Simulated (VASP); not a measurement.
All values below come from PBE GGA, VASP's PBE PAW potentials (set 64) (plane waves; VASP).

VASP input:

### POSCAR
```
Ga35InN36
1.0
  4.8683178927  -8.4321738171   0.0000000000
  4.8683178927   8.4321738171   0.0000000000
  0.0000000000   0.0000000000  10.5562839806
Ga N In
35 36 1
direct
  0.2222220000   0.1111110000   0.2500000000
  0.1111110000   0.2222220000   0.0000000000
  0.2222220000   0.1111110000   0.7500000000
  0.1075820000   0.2211740000   0.4992540000
  0.2161800000   0.4414330000   0.2457970000
  0.1111110000   0.5555560000   0.0000000000
  0.2260990000   0.4435850000   0.7485860000
  0.1102450000   0.5540330000   0.5045960000
  0.2222220000   0.7777780000   0.2500000000
  0.1111110000   0.8888890000   0.0000000000
  0.2222220000   0.7777780000   0.7500000000
  0.1111110000   0.8888890000   0.5000000000
  0.5555560000   0.1111110000   0.2500000000
  0.4444440000   0.2222220000   0.0000000000
  0.5555560000   0.1111110000   0.7500000000
  0.4461440000   0.2185300000   0.4976840000
  0.5575120000   0.4476160000   0.2539430000
  0.4444440000   0.5555560000   0.0000000000
  0.5498240000   0.4400290000   0.7534860000
  0.5602940000   0.7819460000   0.2489580000
  0.4444440000   0.8888890000   0.0000000000
  0.5493940000   0.7740510000   0.7528080000
  0.4446970000   0.8860930000   0.4977150000
  0.8888890000   0.1111110000   0.2500000000
  0.7777780000   0.2222220000   0.0000000000
  0.8888890000   0.1111110000   0.7500000000
  0.7777780000   0.2222220000   0.5000000000
  0.8888890000   0.4444440000   0.2500000000
  0.7777780000   0.5555560000   0.0000000000
  0.8888890000   0.4444440000   0.7500000000
  0.7758290000   0.5530480000   0.4974090000
  0.8888890000   0.7777780000   0.2500000000
  0.7777780000   0.8888890000   0.0000000000
  0.8888890000   0.7777780000   0.7500000000
  0.7772860000   0.8904000000   0.5000870000
  0.2222220000   0.1111110000   0.4385000000
  0.1111110000   0.2222220000   0.1885000000
  0.2222220000   0.1111110000   0.9385000000
  0.1111110000   0.2222220000   0.6885000000
  0.2230530000   0.4445900000   0.4340300000
  0.1111110000   0.5555560000   0.1885000000
  0.2222220000   0.4444440000   0.9385000000
  0.1111110000   0.5555560000   0.6885000000
  0.2222220000   0.7777780000   0.4385000000
  0.1111110000   0.8888890000   0.1885000000
  0.2222220000   0.7777780000   0.9385000000
  0.1111110000   0.8888890000   0.6885000000
  0.5555560000   0.1111110000   0.4385000000
  0.4444440000   0.2222220000   0.1885000000
  0.5555560000   0.1111110000   0.9385000000
  0.4444440000   0.2222220000   0.6885000000
  0.5519610000   0.4441200000   0.4357410000
  0.4444440000   0.5555560000   0.1885000000
  0.5555560000   0.4444440000   0.9385000000
  0.4470490000   0.5578830000   0.6904340000
  0.5553230000   0.7724720000   0.4391340000
  0.4444440000   0.8888890000   0.1885000000
  0.5555560000   0.7777780000   0.9385000000
  0.4444440000   0.8888890000   0.6885000000
  0.8888890000   0.1111110000   0.4385000000
  0.7777780000   0.2222220000   0.1885000000
  0.8888890000   0.1111110000   0.9385000000
  0.7777780000   0.2222220000   0.6885000000
  0.8888890000   0.4444440000   0.4385000000
  0.7777780000   0.5555560000   0.1885000000
  0.8888890000   0.4444440000   0.9385000000
  0.7777780000   0.5555560000   0.6885000000
  0.8888890000   0.7777780000   0.4385000000
  0.7777780000   0.8888890000   0.1885000000
  0.8888890000   0.7777780000   0.9385000000
  0.7777780000   0.8888890000   0.6885000000
  0.4397140000   0.5552520000   0.4992920000
```

### INCAR
```
NSW=60   ! most ionic steps
NELMIN=4
LCHARG=.FALSE.
EDIFFG=-0.03   ! ionic stop
SYSTEM=Ga35InN36
EDIFF=1E-5
NUPDOWN=1
NELECT=291.0
LASPH=.TRUE.
ISYM=0
SIGMA=0.05   ! width (eV)
ISPIN=2
ALGO=Fast   ! Davidson, then RMM-DIIS
GGA=PE
LMAXMIX=4   ! l cut-off of mixed one-centre charges
ISMEAR=0
PREC=Normal
NELM=100   ! most electronic steps
ISIF=2   ! forces and stress, cell fixed
ENCUT=400   ! plane-wave cut-off (eV)
IBRION=2   ! conjugate gradients
LREAL=Auto   ! projection in real space or not
LWAVE=.TRUE.
LORBIT=10
MAGMOM=72*0.0139
```

File KPOINTS:
```
Automatic mesh
0
Gamma
1 1 1
0 0 0
```

POTCAR, in this order: Ga N In (PBE.64 set). Program: vasp_gam.

The run wrote:

### OSZICAR
```
...
RMM:   4    -0.415886561093E+03    0.24608E-03   -0.21058E-03   746   0.991E-02    0.590E-02
RMM:   5    -0.415886565000E+03   -0.39071E-05   -0.53350E-04   814   0.479E-02    0.297E-02
RMM:   6    -0.415886567610E+03   -0.26096E-05   -0.14965E-04   785   0.235E-02    0.176E-02
RMM:   7    -0.415886567077E+03    0.53339E-06   -0.23309E-05   470   0.107E-02
   6 F= -.41588657E+03 E0= -.41587263E+03  d E =-.220329E-01  mag=     1.0000
       N       E                     dE             d eps       ncg     rms          rms(c)
DAV:   1    -0.415887491077E+03   -0.92347E-03   -0.87642E-01   800   0.236E+00    0.183E-01
RMM:   2    -0.415888751727E+03   -0.12607E-02   -0.15765E-02   739   0.265E-01    0.758E-02
RMM:   3    -0.415888875189E+03   -0.12346E-03   -0.24631E-03   794   0.993E-02    0.553E-02
RMM:   4    -0.415888829243E+03    0.45946E-04   -0.40976E-04   747   0.436E-02    0.270E-02
RMM:   5    -0.415888828576E+03    0.66699E-06   -0.98648E-05   748   0.210E-02
   7 F= -.41588883E+03 E0= -.41587529E+03  d E =-.242944E-01  mag=     1.0000
       N       E                     dE             d eps       ncg     rms          rms(c)
DAV:   1    -0.415894059885E+03   -0.52306E-02   -0.13038E+00   736   0.287E+00    0.229E-01
RMM:   2    -0.415895840804E+03   -0.17809E-02   -0.23490E-02   739   0.338E-01    0.103E-01
RMM:   3    -0.415896042346E+03   -0.20154E-03   -0.40753E-03   810   0.127E-01    0.714E-02
RMM:   4    -0.415895957057E+03    0.85288E-04   -0.62360E-04   750   0.540E-02    0.310E-02
RMM:   5    -0.415895960260E+03   -0.32025E-05   -0.19151E-04   808   0.278E-02    0.169E-02
RMM:   6    -0.415895958427E+03    0.18332E-05   -0.34969E-05   526   0.121E-02
   8 F= -.41589596E+03 E0= -.41588255E+03  d E =-.712985E-02  mag=     1.0000
       N       E                     dE             d eps       ncg     rms          rms(c)
DAV:   1    -0.415896144280E+03   -0.18402E-03   -0.66161E-02   832   0.646E-01    0.525E-02
RMM:   2    -0.415896241703E+03   -0.97423E-04   -0.12352E-03   739   0.777E-02    0.246E-02
RMM:   3    -0.415896253366E+03   -0.11663E-04   -0.22166E-04   804   0.293E-02    0.174E-02
RMM:   4    -0.415896248700E+03    0.46660E-05   -0.33228E-05   508   0.126E-02
   9 F= -.41589625E+03 E0= -.41588291E+03  d E =-.742012E-02  mag=     1.0000
       N       E                     dE             d eps       ncg     rms          rms(c)
DAV:   1    -0.415898693815E+03   -0.24404E-02   -0.66718E-01   736   0.204E+00    0.145E-01
RMM:   2    -0.415899523499E+03   -0.82968E-03   -0.10793E-02   739   0.226E-01    0.643E-02
RMM:   3    -0.415899643236E+03   -0.11974E-03   -0.19443E-03   810   0.866E-02    0.457E-02
RMM:   4    -0.415899611514E+03    0.31722E-04   -0.27388E-04   751   0.359E-02    0.206E-02
RMM:   5    -0.415899613055E+03   -0.15411E-05   -0.71410E-05   687   0.180E-02
  10 F= -.41589961E+03 E0= -.41588635E+03  d E =-.336436E-02  mag=     1.0000
       N       E                     dE             d eps       ncg     rms          rms(c)
DAV:   1    -0.415899770963E+03   -0.15945E-03   -0.19179E-01   736   0.109E+00    0.793E-02
RMM:   2    -0.415900022931E+03   -0.25197E-03   -0.32199E-03   739   0.124E-01    0.358E-02
RMM:   3    -0.415900061329E+03   -0.38398E-04   -0.59553E-04   824   0.476E-02    0.261E-02
RMM:   4    -0.415900051462E+03    0.98673E-05   -0.88833E-05   743   0.204E-02
  11 F= -.41590005E+03 E0= -.41588684E+03  d E =-.380276E-02  mag=     1.0000
       N       E                     dE             d eps       ncg     rms          rms(c)
DAV:   1    -0.415901054321E+03   -0.99299E-03   -0.85860E-01   736   0.234E+00    0.154E-01
RMM:   2    -0.415902182582E+03   -0.11283E-02   -0.13741E-02   738   0.253E-01    0.671E-02
RMM:   3    -0.415902359957E+03   -0.17737E-03   -0.24905E-03   813   0.972E-02    0.493E-02
RMM:   4    -0.415902323385E+03    0.36571E-04   -0.30878E-04   758   0.389E-02    0.228E-02
RMM:   5    -0.415902323427E+03   -0.42251E-07   -0.97714E-05   748   0.211E-02
  12 F= -.41590232E+03 E0= -.41588938E+03  d E =-.227197E-02  mag=     1.0000
       N       E                     dE             d eps       ncg     rms          rms(c)
DAV:   1    -0.415902340222E+03   -0.16837E-04   -0.47203E-02   864   0.547E-01    0.379E-02
RMM:   2    -0.415902408536E+03   -0.68315E-04   -0.80711E-04   738   0.616E-02    0.167E-02
RMM:   3    -0.415902420733E+03   -0.12197E-04   -0.15622E-04   713   0.240E-02    0.127E-02
RMM:   4    -0.415902418742E+03    0.19908E-05   -0.20473E-05   458   0.101E-02
  13 F= -.41590242E+03 E0= -.41588952E+03  d E =-.236728E-02  mag=     1.0000
       N       E                     dE             d eps       ncg     rms          rms(c)
DAV:   1    -0.415902534028E+03   -0.11330E-03   -0.43838E-01   736   0.167E+00    0.119E-01
RMM:   2    -0.415903161117E+03   -0.62709E-03   -0.75918E-03   739   0.187E-01    0.500E-02
RMM:   3    -0.415903240728E+03   -0.79611E-04   -0.12624E-03   812   0.701E-02    0.362E-02
RMM:   4    -0.415903218034E+03    0.22694E-04   -0.17747E-04   749   0.292E-02    0.149E-02
RMM:   5    -0.415903220422E+03   -0.23882E-05   -0.48658E-05   571   0.145E-02
  14 F= -.41590322E+03 E0= -.41589047E+03  d E =-.801680E-03  mag=     1.0000
       N       E                     dE             d eps       ncg     rms          rms(c)
DAV:   1    -0.415903244521E+03   -0.26487E-04   -0.11959E-02   832   0.276E-01    0.189E-02
RMM:   2    -0.415903259128E+03   -0.14607E-04   -0.18681E-04   734   0.292E-02    0.767E-03
RMM:   3    -0.415903260182E+03   -0.10537E-05   -0.25419E-05   508   0.106E-02    0.503E-03
RMM:   4    -0.415903259776E+03    0.40592E-06   -0.42423E-06   430   0.447E-03
  15 F= -.41590326E+03 E0= -.41589048E+03  d E =-.841034E-03  mag=     1.0000
       N       E                     dE             d eps       ncg     rms          rms(c)
DAV:   1    -0.415903159399E+03    0.10078E-03   -0.19292E-01   736   0.111E+00    0.828E-02
RMM:   2    -0.415903434520E+03   -0.27512E-03   -0.34316E-03   739   0.125E-01    0.363E-02
RMM:   3    -0.415903465122E+03   -0.30602E-04   -0.56225E-04   807   0.468E-02    0.254E-02
RMM:   4    -0.415903453225E+03    0.11897E-04   -0.81623E-05   733   0.198E-02    0.110E-02
RMM:   5    -0.415903453591E+03   -0.36653E-06   -0.22340E-05   467   0.101E-02
  16 F= -.41590345E+03 E0= -.41589066E+03  d E =-.193816E-03  mag=     1.0000
       N       E                     dE             d eps       ncg     rms          rms(c)
DAV:   1    -0.415903488123E+03   -0.34898E-04   -0.27456E-02   736   0.417E-01    0.306E-02
RMM:   2    -0.415903524466E+03   -0.36343E-04   -0.46443E-04   739   0.460E-02    0.132E-02
RMM:   3    -0.415903527880E+03   -0.34141E-05   -0.71485E-05   620   0.170E-02    0.889E-03
RMM:   4    -0.415903526446E+03    0.14346E-05   -0.97935E-06   439   0.696E-03
  17 F= -.41590353E+03 E0= -.41589074E+03  d E =-.266670E-03  mag=     1.0000
       N       E                     dE             d eps       ncg     rms          rms(c)
DAV:   1    -0.415903572083E+03   -0.44203E-04   -0.58731E-02   736   0.613E-01    0.455E-02
RMM:   2    -0.415903658995E+03   -0.86912E-04   -0.10647E-03   739   0.697E-02    0.193E-02
RMM:   3    -0.415903668371E+03   -0.93759E-05   -0.16859E-04   742   0.256E-02    0.134E-02
RMM:   4    -0.415903664658E+03    0.37136E-05   -0.24972E-05   473   0.110E-02
  18 F= -.41590366E+03 E0= -.41589089E+03  d E =-.138212E-03  mag=     1.0000
       N       E                     dE             d eps       ncg     rms          rms(c)
DAV:   1    -0.415903665348E+03    0.30227E-05   -0.21731E-03   800   0.118E-01    0.838E-03
RMM:   2    -0.415903668335E+03   -0.29865E-05   -0.37240E-05   526   0.131E-02    0.345E-03
RMM:   3    -0.415903668460E+03   -0.12531E-06   -0.43147E-06   418   0.453E-03    0.227E-03
RMM:   4    -0.415903668319E+03    0.14183E-06   -0.62468E-07   258   0.199E-03
  19 F= -.41590367E+03 E0= -.41589089E+03  d E =-.141873E-03  mag=     1.0000
```

### OUTCAR
```
------------------------ aborting loop because EDIFF is reached ----------------------------------------
  FORCE on cell =-STRESS in cart. coord.  units (eV):
  Direction    XX          YY          ZZ          XY          YZ          ZX
  --------------------------------------------------------------------------------------
  Total       43.3930597     43.6935435     32.3693210     -0.0252539     -0.0048124     -0.0278326
  in kB       80.2179051     80.7733898     59.8390420     -0.0466853     -0.0088964     -0.0514523
  external PRESSURE =      73.6101123 kB  Pullay stress =       0.0000000 kB
  volume of cell :      866.68
      direct lattice vectors                 reciprocal lattice vectors
     4.868317893 -8.432173817  0.000000000     0.102704879 -0.059296690  0.000000000
     4.868317893  8.432173817  0.000000000     0.102704879  0.059296690  0.000000000
     0.000000000  0.000000000 10.556283981     0.000000000  0.000000000  0.094730305
  FREE ENERGIE OF THE ION-ELECTRON SYSTEM (eV)
  ---------------------------------------------------
  free  energy   TOTEN  =      -415.9036683185 eV

  energy  without entropy=     -415.8781158580  energy(sigma->0) =     -415.89089209

 total charge

# of ion       s       p       d       tot
------------------------------------------
    1        1.012   1.357   0.360   2.729
    2        1.012   1.373   0.367   2.753
    3        1.011   1.359   0.361   2.730
    4        1.015   1.387   0.374   2.776
    5        1.011   1.376   0.370   2.758
    6        1.012   1.373   0.367   2.752
    7        1.014   1.374   0.368   2.755
    8        1.015   1.387   0.374   2.776
    9        1.012   1.357   0.360   2.729
   10        1.011   1.356   0.359   2.727
   11        1.010   1.358   0.361   2.729
   12        1.016   1.369   0.365   2.749
   13        1.014   1.355   0.359   2.729
   14        1.012   1.373   0.367   2.753
   15        1.013   1.363   0.362   2.738
   16        1.015   1.387   0.374   2.776
   17        1.011   1.376   0.370   2.758
   18        1.007   1.338   0.355   2.701
   19        1.014   1.374   0.368   2.756
   20        1.011   1.376   0.370   2.758
   21        1.012   1.373   0.367   2.753
   22        1.014   1.374   0.368   2.756
   23        1.015   1.386   0.374   2.775
   24        1.014   1.356   0.359   2.730
   25        1.011   1.353   0.358   2.722
   26        1.013   1.363   0.362   2.738
   27        1.007   1.362   0.362   2.731
   28        1.014   1.356   0.359   2.729
   29        1.012   1.373   0.367   2.752
   30        1.013   1.363   0.362   2.739
   31        1.015   1.387   0.374   2.776
   32        1.011   1.357   0.360   2.728
   33        1.012   1.373   0.367   2.752
   34        1.011   1.358   0.361   2.730
   35        1.015   1.387   0.374   2.777
   36        1.253   2.443   0.000   3.696
   37        1.252   2.451   0.000   3.702
   38        1.253   2.446   0.000   3.699
   39        1.252   2.443   0.000   3.695
   40        1.259   2.450   0.000   3.709
   41        1.252   2.451   0.000   3.702
   42        1.252   2.451   0.000   3.703
   43        1.252   2.443   0.000   3.695
   44        1.253   2.443   0.000   3.696
   45        1.252   2.445   0.000   3.697
   46        1.253   2.446   0.000   3.699
   47        1.251   2.447   0.000   3.697
   48        1.249   2.458   0.000   3.707
   49        1.252   2.451   0.000   3.702
   50        1.252   2.448   0.000   3.700
   51        1.252   2.443   0.000   3.695
   52        1.259   2.450   0.000   3.709
   53        1.253   2.437   0.000   3.690
   54        1.252   2.452   0.000   3.703
   55        1.263   2.442   0.000   3.706
   56        1.259   2.450   0.000   3.709
   57        1.252   2.451   0.000   3.702
   58        1.252   2.452   0.000   3.703
   59        1.252   2.443   0.000   3.695
   60        1.249   2.458   0.000   3.707
   61        1.253   2.441   0.000   3.695
   62        1.252   2.448   0.000   3.700
   63        1.251   2.447   0.000   3.698
   64        1.249   2.458   0.000   3.707
   65        1.252   2.451   0.000   3.702
   66        1.252   2.448   0.000   3.700
   67        1.252   2.443   0.000   3.695
   68        1.253   2.443   0.000   3.696
   69        1.252   2.451   0.000   3.702
   70        1.253   2.446   0.000   3.699
   71        1.252   2.443   0.000   3.695
   72        1.181   1.615   0.449   3.245
--------------------------------------------------
tot         81.716 137.617  13.236 232.569

 magnetization (x)

# of ion       s       p       d       tot
------------------------------------------
    1        0.005   0.001   0.000   0.007
    2        0.005   0.002   0.000   0.007
    3        0.004   0.002   0.000   0.006
    4        0.005   0.003   0.000   0.009
    5        0.004   0.005   0.000   0.009
    6        0.005   0.002   0.000   0.007
    7        0.006   0.004  -0.000   0.010
    8        0.005   0.003   0.000   0.009
    9        0.005   0.001   0.000   0.007
...
```
(Selected blocks of OUTCAR.)

CONTCAR:
```
Ga35InN36
   1.00000000000000
     4.8683178927000004   -8.4321738171000007    0.0000000000000000
     4.8683178927000004    8.4321738171000007    0.0000000000000000
     0.0000000000000000    0.0000000000000000   10.5562839805999999
  Ga              N               In
    35    36     1
Direct
     0.2219353231064932    0.1106510845289602    0.2500358791257919
     0.1100364329714785    0.2203948633124564    0.9998326629281624
     0.2219218386959906    0.1107670480737833    0.7492194361894000
     0.1086365757853331    0.2200678603475714    0.4997800559836271
     0.2188826429980678    0.4427561955326053    0.2460749413397472
     0.1101223704113627    0.5563770823397642    0.9998548402036437
     0.2193819555546002    0.4428783549803359    0.7545597519841606
     0.1085322113256692    0.5547502395580935    0.4997224462907948
     0.2220859217009888    0.7778903220605795    0.2501161430074189
     0.1109858703392415    0.8887535905366094    0.9995103089543274
     0.2220217694704446    0.7773495635162962    0.7491711601527266
     0.1108726047003735    0.8885566020038141    0.4994777876269093
     0.5551835941810452    0.1107773940303100    0.2506211205235487
     0.4435593979916380    0.2203651870880301    0.9997869617233318
     0.5555997738348739    0.1108973769734777    0.7496488124743742
     0.4443479464153597    0.2201695135656697    0.4998608645797595
     0.5567465164777780    0.4425228804915100    0.2461090040763292
     0.4443747271289504    0.5555164543539377    0.0004598243242472
     0.5565066347304304    0.4428337722214162    0.7545436406714155
     0.5569016689841776    0.7804582377655390    0.2461533246813880
     0.4436853560062963    0.8897649205193791    0.9998387330450456
     0.5566601973632493    0.7800086033969459    0.7545100222985439
     0.4444625445677770    0.8904447448056488    0.4998510152933613
     0.8889063754852344    0.1108645176095724    0.2505521998629806
     0.7777844997475730    0.2221883138973534    0.0003890074124900
     0.8885624058118627    0.1109864741989246    0.7495564497343929
     0.7774380741126961    0.2218873560839781    0.4994553855624175
     0.8888843661429132    0.4447099572648557    0.2505499182969249
     0.7792450077157835    0.5560930252914552    0.9998724474626708
     0.8884574954034627    0.4439254670305977    0.7496712941677369
     0.7788033136747878    0.5547967710588959    0.4998759686156419
     0.8889442305181235    0.7777706847166544    0.2501232148428333
     0.7794037684438372    0.8898101215117786    0.9998154111694766
     0.8885775428469379    0.7773940654288898    0.7492441080110452
     0.7790037651933033    0.8903166364583152    0.4997772672591461
     0.2217577155882202    0.1105345751732101    0.4385889569347652
     0.1100450665965862    0.2200809126175581    0.1870586012165731
     0.2218747403535924    0.1106016908935241    0.9372395167167104
     0.1106703211514742    0.2220633568344079    0.6884922018214034
     0.2023308481874885    0.4342959298330143    0.4311200335194361
     0.1100840035253539    0.5566395930572671    0.1870570208443884
     0.2201286887429916    0.4433898647853697    0.9424121067135862
     0.1105358324913756    0.5548463004007439    0.6884433846459134
     0.2218297808743201    0.7775379108777096    0.4386462693200366
     0.1109487393455853    0.8887215933842513    0.1878829745822430
     0.2220546432152436    0.7779649141505093    0.9372176620396796
     0.1108905892381678    0.8885479986558179    0.6876349892216662
     0.5552962783359919    0.1107885350546249    0.4387481654795680
     0.4431673579061743    0.2199315286307870    0.1870101782206249
     0.5560257700349467    0.1113034497922084    0.9377407682505690
     0.4444976163634915    0.2219835426022309    0.6885693474085437
     0.5646172707661724    0.4344072163130545    0.4312185435827262
     0.4442210679488964    0.5552832736181129    0.1894446094318550
     0.5563158741109323    0.4433111557903696    0.9423750971534404
     0.4441315968400665    0.5552323978958513    0.7088826827743766
     0.5647759103968543    0.7964780514014623    0.4312002310512091
     0.4433236080735800    0.8896101611906035    0.1870568835082605
     0.5564413335459790    0.7795915728277835    0.9423573158714306
     0.4445840418825557    0.8887342784982366    0.6885293300558656
     0.8883917328361958    0.1106483235506899    0.4387394573525431
     0.7776879555043784    0.2221691263879312    0.1889407652299860
     0.8885547120782561    0.1112666707532836    0.9376692410072662
     0.7775500909246130    0.2219725818853466    0.6876868299343074
     0.8883158192149199    0.4440254320075103    0.4386882478087568
     0.7794853329140193    0.5565038698713500    0.1871184363407138
     0.8885504146797998    0.4439154791562744    0.9377590500007690
     0.7772813219257901    0.5549130685869724    0.6885165753957962
     0.8888556389305149    0.7775055788784280    0.4386649836688123
     0.7796424486176193    0.8897196499679633    0.1870660688832005
     0.8891067169177665    0.7778033843112826    0.9372717118871945
     0.7774389224461041    0.8887761740334817    0.6884631661323390
     0.4437654776558329    0.5550165737767744    0.5018211861175702
```

At this cut-off the stress carries a Pulay error, which pulls relaxed volumes low. The cell is charged, with a uniform compensating background. The supercell is sampled at Γ alone, which is coarse: total energies, pressure and levels can be off, energies of defects by several tenths of an eV.

The cell is a supercell with a defect, built from GaN (wurtzite): In_Ga, charge -3. Indium has as many valence electrons as the gallium it replaces, so the three added electrons fill conduction-band states spread over the whole cell, not levels bound to the defect. This is not a true -3 charge state of In_Ga, and the printed pressure is not that of an isolated defect.
